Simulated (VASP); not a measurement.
Level: PBE GGA, VASP's PBE PAW potentials (set 64) (plane waves; VASP 6.6.1).

Input for VASP

### INCAR
```
ENCUT  =  450   ! plane-wave cut-off (eV)
LREAL  =  .FALSE.   ! projection in real space or not
ALGO  =  Normal
LASPH  =  .TRUE.   ! aspherical one-centre terms
LDIPOL  =  .TRUE.
LVHAR  =  .TRUE.
DIPOL  =  0.5 0.5 0.5
EDIFF  =  1E-6   ! SCF stop (eV)
LORBIT  =  11
SYSTEM  =  NaF(100) slab
LWAVE  =  .FALSE.
IDIPOL  =  3
PREC  =  Normal
NELMIN  =  4
GGA  =  PE   ! PBE
SIGMA  =  0.05   ! width (eV)
NELM  =  100
ISMEAR  =  0   ! Gaussian
LCHARG  =  .FALSE.
```

**KPOINTS**
```
Automatic mesh
0
Gamma
6 6 1
0 0 0
```

POSCAR:
```
NaF(100) slab
49.1971740
  0.0674753507   0.0000000000   0.0000000000
  0.0000000000   0.0674753507   0.0000000000
  0.0000000000   0.0000000000   0.5000000028
Na F
4 4
Direct
  0.0000000000   0.5000000000   0.3573157476
  0.5000000000   0.0000000000   0.4522713610
  0.0000000000   0.5000000000   0.5477286390
  0.5000000000   0.0000000000   0.6426842524
  0.0000000000   0.5000000000   0.4522114359
  0.5000000000   0.0000000000   0.3564489701
  0.0000000000   0.5000000000   0.6435510299
  0.5000000000   0.0000000000   0.5477885641
```

POTCAR, in this order: Na_pv F (PBE.64 set). Program: vasp_std. Read from the step before: WAVECAR.

Task: What will the output report for the number of irreducible k-points (NKPTS), largest plane-wave count, number of space-group operations, FFT grid (NGX, NGY, NGZ)?

Result: 
| Item | Result |
|---|---|
| number of irreducible k-points (NKPTS) | 10 |
| largest plane-wave count | 5920 |
| number of space-group operations | 16 |
| FFT grid (NGX, NGY, NGZ) | 18 × 18 × 128 |

The cell is a thin slab with vacuum, built from NaF (rock salt): (100) face.
